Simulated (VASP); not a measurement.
# CoS (P-6m2) in VASP: further runs

One crystal, CoS, is run at these levels: HSE(alpha, omega); tasks: single point.

All numbers are computed with VASP 6.6.1; they aren't measurements. Logs are shortened: lines on timing, memory, paths and dates and some standing lists are left out, and cuts for length are marked.

## Step 1: The crystal as given

Symmetry: P-6m2, No. 187, hexagonal system. Conventional cell: a = 3.456 Å, b = 3.456 Å, c = 3.372 Å, α = 90.00°, β = 90.00°, γ = 120.00°. Co (site symmetry -6m2) is surrounded by 6 S at 2.61 Å. S (site symmetry -6m2) has 6 Co at 2.61 Å as nearest neighbours.

Measurements of this composition are mostly on another form, of space group No. 194.

## Step 2: Single point, HSE(alpha, omega), collinear spin, ferromagnetic start

Input file POSCAR:

```
CoS
1.0
    3.4555228400      0.0000000000      0.0000000000
   -1.7277614200      2.9925705600      0.0000000000
    0.0000000000      0.0000000000      3.3724190900
Co S
1 1
Direct
    0.0000000000      0.0000000000      0.0000000000
    0.6666666667      0.3333333333      0.5000000000
```

Input file INCAR.step1:

```
SYSTEM = CoS
PREC = Accurate
ENCUT = 520
EDIFF = 1E-5
ISMEAR = -1
SIGMA = 0.05
LREAL = .False.
LASPH = .True.
NELM = 120
ALGO = Normal
ISIF = 2
LWAVE = .True.
LCHARG = .False.
ISPIN = 2
MAGMOM = 2 0
LORBIT = 11
LMAXMIX = 4
GGA = PE
```

Input file INCAR.step2:

```
SYSTEM = CoS
PREC = Accurate
ENCUT = 520
EDIFF = 1E-7
ISMEAR = -1
SIGMA = 0.05
LREAL = .False.
LASPH = .True.
NELM = 120
ALGO = Normal
ISIF = 2
LWAVE = .False.
LCHARG = .False.
ISPIN = 2
MAGMOM = 2 0
LORBIT = 11
LMAXMIX = 4
GGA = PE
LHFCALC = .True.
HFSCREEN = 0.2
AEXX = 0.25
PRECFOCK = Fast
ISTART = 1
```

Input file KPOINTS:

```
Automatic mesh
0
Gamma
  5 5 4
  0 0 0
```

Potentials or basis: VASP PAW PBE potentials, release 64 (Co, S).

Launch:

```sh
cat potpaw_PBE.64/Co/POTCAR potpaw_PBE.64/S/POTCAR > POTCAR
cp INCAR.step1 INCAR
mpirun -np 1 vasp_std > vasp.out
cp INCAR.step2 INCAR
mpirun -np 1 vasp_std > vasp.out
```

OUTCAR:

```text
SYSTEM = CoS
   PREC = Accurate
   ENCUT = 520
   EDIFF = 1E-7
   ISMEAR = -1
   LREAL = .False.
   LASPH = .True.
   NELM = 120
   ISIF = 2
   ISPIN = 2
   LORBIT = 11
   GGA = PE
   LHFCALC = .True.
   HFSCREEN = 0.2
   AEXX = 0.25
   PRECFOCK = Fast
   ISTART = 1

 ion  position               nearest neighbor table
   1  0.000  0.000  0.000-   2 2.61   2 2.61   2 2.61   2 2.61   2 2.61   2 2.61
   2  0.667  0.333  0.500-   1 2.61   1 2.61   1 2.61   1 2.61   1 2.61   1 2.61

  LATTYP: Found a hexagonal cell.
 ALAT       =     3.4555228400
 C/A-ratio  =     0.9759504556

  Lattice vectors:

 A1 = (   3.4555228400,   0.0000000000,   0.0000000000)
 A2 = (  -1.7277614200,   2.9925705600,   0.0000000000)
 A3 = (   0.0000000000,   0.0000000000,   3.3724190900)

Analysis of symmetry for initial positions (statically):
=====================================================================
 Subroutine PRICEL returns:
 Original cell was already a primitive cell.

 Routine SETGRP: Setting up the symmetry group for a
 hexagonal supercell.

 Subroutine GETGRP returns: Found 12 space group operations
 (whereof 12 operations were pure point group operations)
 out of a pool of 24 trial point group operations.

The static configuration has the point symmetry D_3h.

Analysis of symmetry for dynamics (positions and initial velocities):
=====================================================================
 Subroutine PRICEL returns:
 Original cell was already a primitive cell.

 Routine SETGRP: Setting up the symmetry group for a
 hexagonal supercell.

 Subroutine GETGRP returns: Found 12 space group operations
 (whereof 12 operations were pure point group operations)
 out of a pool of 24 trial point group operations.

The dynamic configuration has the point symmetry D_3h.

Analysis of structural, dynamic, and magnetic symmetry:
=====================================================================
 Subroutine PRICEL returns:
 Original cell was already a primitive cell.

 Routine SETGRP: Setting up the symmetry group for a
 hexagonal supercell.

 Subroutine GETGRP returns: Found 12 space group operations
 (whereof 12 operations were pure point group operations)
 out of a pool of 24 trial point group operations.

The overall configuration has the point symmetry D_3h.

 Subroutine INISYM returns: Found 12 space group operations
 (whereof 12 operations are pure point group operations),
 and found     1 'primitive' translations

----------------------------------------------------------------------------------------

[... 142 lines left out ...]
 cond. band min:       5.4059944840   @ k =   0.4000   0.0000   0.2500
 fundamental gap:      0.0919037952
 Fermi energy:         5.3707660919

 spin component 1

 k-point     1 :       0.0000    0.0000    0.0000
  band No.  band energies     occupation
      1     -10.0281      1.00000
      2      -0.1984      1.00000
      3      -0.1984      1.00000
      4      -0.0865      1.00000
      5      -0.0865      1.00000
      6       0.2790      1.00000
      7       3.4493      1.00000
      8       4.9360      0.99983
      9       4.9360      0.99983
     10       7.9790      0.00000
     11      13.2919      0.00000
     12      14.2882      0.00000
[... 196 lines left out ...]
 k-point    15 :       0.4000    0.2000    0.5000
  band No.  band energies     occupation
      1      -7.8414      1.00000
      2      -1.3759      1.00000
      3      -0.8629      1.00000
      4      -0.0709      1.00000
      5       0.4106      1.00000
      6       1.1079      1.00000
      7       1.2821      1.00000
      8       2.0927      1.00000
      9       3.9905      1.00000
     10       7.4206      0.00000
     11      10.0044      0.00000
     12      14.2609      0.00000
 Fermi energy:         5.3707660919

 spin component 2

 k-point     1 :       0.0000    0.0000    0.0000
  band No.  band energies     occupation
      1      -9.6030      1.00000
      2       1.7606      1.00000
      3       3.0882      1.00000
      4       3.0882      1.00000
      5       3.7194      1.00000
      6       7.2108      0.00000
      7       7.2108      0.00000
      8       7.8953      0.00000
      9       7.8953      0.00000
     10       8.4310      0.00000
     11      13.5476      0.00000
     12      14.8132      0.00000
[... 196 lines left out ...]
 k-point    15 :       0.4000    0.2000    0.5000
  band No.  band energies     occupation
      1      -7.2092      1.00000
      2       0.2179      1.00000
      3       0.9874      1.00000
      4       2.3870      1.00000
      5       2.8647      1.00000
      6       4.4456      1.00000
      7       5.8645      0.00005
      8       8.0646      0.00000
      9       8.3530      0.00000
     10       9.6164      0.00000
     11      10.3939      0.00000
     12      14.7338      0.00000

------------------------ aborting loop because EDIFF is reached ----------------------------------------

  FORCE on cell =-STRESS in cart. coord.  units (eV):
  Direction    XX          YY          ZZ          XY          YZ          ZX
  --------------------------------------------------------------------------------------
  -------------------------------------------------------------------------------------
  Total       -1.5617505     -1.5617505     -3.6775307      0.0000000      0.0000000      0.0000000
  in kB      -71.7501046    -71.7501045   -168.9534980      0.0000000      0.0000000      0.0000000
  external PRESSURE =    -104.1512357 kB  Pullay stress =       0.0000000 kB

 VOLUME and BASIS-vectors are now :
 -----------------------------------------------------------------------------
  energy-cutoff  :      520.00
  volume of cell :       34.87
      direct lattice vectors                 reciprocal lattice vectors
     3.455522840  0.000000000  0.000000000     0.289391807  0.167080438  0.000000000
    -1.727761420  2.992570560  0.000000000     0.000000000  0.334160876  0.000000000
     0.000000000  0.000000000  3.372419090     0.000000000  0.000000000  0.296523052

 POSITION                                       TOTAL-FORCE (eV/Angst)
 -----------------------------------------------------------------------------------
      0.00000      0.00000      0.00000        -0.000000      0.000000      0.000000
      1.72776      0.99752      1.68621         0.000000     -0.000000      0.000000
 -----------------------------------------------------------------------------------
    total drift:                               -0.000001      0.000002     -0.000000

  FREE ENERGIE OF THE ION-ELECTRON SYSTEM (eV)
  ---------------------------------------------------
  free  energy   TOTEN  =       -14.4919196418 eV

  energy  without entropy=      -14.4791254971  energy(sigma->0) =      -14.48552257

 total charge

# of ion       s       p       d       tot
------------------------------------------
    1        0.263   0.258   7.068   7.589
    2        1.329   2.367   0.000   3.696
--------------------------------------------------
tot          1.592   2.625   7.068  11.285

 magnetization (x)

# of ion       s       p       d       tot
------------------------------------------
    1        0.008   0.014   2.516   2.539
    2        0.029   0.212   0.000   0.241
--------------------------------------------------
tot          0.037   0.226   2.516   2.779
```

Wall time 7.5 min (1 thread of Intel Xeon Platinum 8488C (Sapphire Rapids), shared host); peak memory 0.27 GiB.

What came out:

```
Free energy                                           : -14.4919 eV
Pressure                                              : -10.4 GPa
Band gap on the k mesh                                : none (metal or under the smearing width)
Net moment                                            : 2.86 μB per cell
Site moments                                          : Co +2.54; S +0.24 μB
Valence electrons inside the program's atomic spheres : Co 7.59; S 3.70
```

Stress tensor (GPa, compression positive):
```
 -7.18   0.00   0.00
  0.00  -7.18   0.00
  0.00   0.00 -16.90
```

Levels at points of the mesh, in eV from the Fermi level:
Spin up:
```csv
k point,band 6,band 7,band 8,band 9,band 10,band 11,band 12
"(0.00, 0.00, 0.00)",-5.09,-1.92,-0.43,-0.43,2.61,7.92,8.92
"(0.00, 0.00, 0.50)",-5.17,-4.10,-0.06,-0.06,7.00,8.19,11.31
```
Spin down:
```tsv
k point	band 3	band 4	band 5	band 6	band 7	band 8	band 9	band 10
(0.00, 0.00, 0.00)	-2.28	-2.28	-1.65	1.84	1.84	2.52	2.52	3.06
(0.00, 0.00, 0.50)	-2.40	-0.95	-0.95	-0.59	-0.59	3.22	3.22	7.25
```

Caveat: the k mesh is coarse (spacing up to 0.47 Å⁻¹), so the values aren't converged, least of all with exact exchange; the PAW data sets were made with another functional, which shifts forces and pressure a little; a cell with one magnetic atom can't hold antiferromagnetic order, which such compounds often take.

## Step 3: Single point, HSE(alpha, omega), collinear spin, ferromagnetic start

POSCAR is that of step 2.

INCAR.step1 is that of step 2.

Changes to INCAR.step2 since step 2:

```diff
@@ -19,3 +19,3 @@
 LHFCALC = .True.
-HFSCREEN = 0.2
+HFSCREEN = 0.3
 AEXX = 0.25
```

KPOINTS is that of step 2.

Potentials or basis: VASP PAW PBE potentials, release 64 (Co, S).

Launch:

```sh
cat potpaw_PBE.64/Co/POTCAR potpaw_PBE.64/S/POTCAR > POTCAR
cp INCAR.step1 INCAR
mpirun -np 1 vasp_std > vasp.out
cp INCAR.step2 INCAR
mpirun -np 1 vasp_std > vasp.out
```

OUTCAR:

```text
SYSTEM = CoS
   PREC = Accurate
   ENCUT = 520
   EDIFF = 1E-7
   ISMEAR = -1
   LREAL = .False.
   LASPH = .True.
   NELM = 120
   ISIF = 2
   ISPIN = 2
   LORBIT = 11
   GGA = PE
   LHFCALC = .True.
   HFSCREEN = 0.3
   AEXX = 0.25
   PRECFOCK = Fast
   ISTART = 1

 ion  position               nearest neighbor table
   1  0.000  0.000  0.000-   2 2.61   2 2.61   2 2.61   2 2.61   2 2.61   2 2.61
   2  0.667  0.333  0.500-   1 2.61   1 2.61   1 2.61   1 2.61   1 2.61   1 2.61

  LATTYP: Found a hexagonal cell.
 ALAT       =     3.4555228400
 C/A-ratio  =     0.9759504556

  Lattice vectors:
[... 662 lines left out ...]
  external PRESSURE =    -103.2059860 kB  Pullay stress =       0.0000000 kB

 VOLUME and BASIS-vectors are now :
 -----------------------------------------------------------------------------
  energy-cutoff  :      520.00
  volume of cell :       34.87
      direct lattice vectors                 reciprocal lattice vectors
     3.455522840  0.000000000  0.000000000     0.289391807  0.167080438  0.000000000
    -1.727761420  2.992570560  0.000000000     0.000000000  0.334160876  0.000000000
     0.000000000  0.000000000  3.372419090     0.000000000  0.000000000  0.296523052

 POSITION                                       TOTAL-FORCE (eV/Angst)
 -----------------------------------------------------------------------------------
      0.00000      0.00000      0.00000        -0.000000      0.000000      0.000000
      1.72776      0.99752      1.68621         0.000000      0.000000      0.000000
 -----------------------------------------------------------------------------------
    total drift:                                0.000002      0.000002      0.000000

  FREE ENERGIE OF THE ION-ELECTRON SYSTEM (eV)
  ---------------------------------------------------
  free  energy   TOTEN  =       -13.9510505272 eV

  energy  without entropy=      -13.9311267952  energy(sigma->0) =      -13.94108866

 total charge

# of ion       s       p       d       tot
------------------------------------------
    1        0.263   0.257   7.085   7.605
    2        1.334   2.354   0.000   3.688
--------------------------------------------------
tot          1.597   2.611   7.085  11.293

 magnetization (x)

# of ion       s       p       d       tot
------------------------------------------
    1        0.010   0.015   2.479   2.505
    2        0.026   0.159   0.000   0.185
--------------------------------------------------
tot          0.036   0.174   2.479   2.689
```

OSZICAR.step1:

```text
N       E                     dE             d eps       ncg     rms          rms(c)
DAV:   1     0.760523871068E+02    0.76052E+02   -0.64893E+03   720   0.122E+03
DAV:   2    -0.600973098859E+01   -0.82062E+02   -0.75848E+02   760   0.235E+02
DAV:   3    -0.119421221725E+02   -0.59324E+01   -0.56760E+01   880   0.718E+01
DAV:   4    -0.120753795462E+02   -0.13326E+00   -0.13308E+00   864   0.115E+01
DAV:   5    -0.120801576233E+02   -0.47781E-02   -0.47777E-02   936   0.223E+00    0.142E+01
DAV:   6    -0.150032768949E+02   -0.29231E+01   -0.37650E+01   768   0.102E+02    0.299E+01
DAV:   7    -0.104971057414E+02    0.45062E+01   -0.21912E+01   824   0.811E+01    0.521E+00
DAV:   8    -0.104509232110E+02    0.46183E-01   -0.72289E-01  1004   0.117E+01    0.251E+00
DAV:   9    -0.104669844597E+02   -0.16061E-01   -0.85400E-02  1112   0.318E+00    0.173E+00
DAV:  10    -0.104706920664E+02   -0.37076E-02   -0.11803E-02   948   0.193E+00    0.137E+00
DAV:  11    -0.104664137483E+02    0.42783E-02   -0.28643E-02   928   0.279E+00    0.596E-01
DAV:  12    -0.104679164650E+02   -0.15027E-02   -0.77081E-03  1000   0.107E+00    0.368E-01
DAV:  13    -0.104675972346E+02    0.31923E-03   -0.71639E-03   928   0.893E-01    0.270E-01
DAV:  14    -0.104675169406E+02    0.80294E-04   -0.35562E-04   960   0.352E-01    0.158E-01
DAV:  15    -0.104673472046E+02    0.16974E-03   -0.57140E-04   992   0.323E-01    0.359E-02
DAV:  16    -0.104673598844E+02   -0.12680E-04   -0.46175E-05   800   0.832E-02    0.237E-02
DAV:  17    -0.104673664885E+02   -0.66041E-05   -0.29359E-05   520   0.754E-02
   1 F= -.10467366E+02 E0= -.10444859E+02  d E =-.450153E-01  mag=     2.1325
```

Wall time 12 min (1 thread of Intel Xeon Platinum 8488C (Sapphire Rapids), shared host); peak memory 0.27 GiB.

Results:

| Property | Result |
| --- | --- |
| Free energy | -13.9511 eV |
| Pressure | -10.3 GPa |
| Band gap on the k mesh | none (metal or under the smearing width) |
| Net moment | 2.75 μB per cell |
| Site moments | Co +2.50; S +0.18 μB |
| Valence electrons inside the program's atomic spheres | Co 7.61; S 3.69 |

Stress tensor (GPa, compression positive):
```
 -7.27   0.00   0.00
  0.00  -7.27   0.00
  0.00   0.00 -16.42
```

Caveat: the k mesh is coarse (spacing up to 0.47 Å⁻¹), so the values aren't converged, least of all with exact exchange; the PAW data sets were made with another functional, which shifts forces and pressure a little; a cell with one magnetic atom can't hold antiferromagnetic order, which such compounds often take.
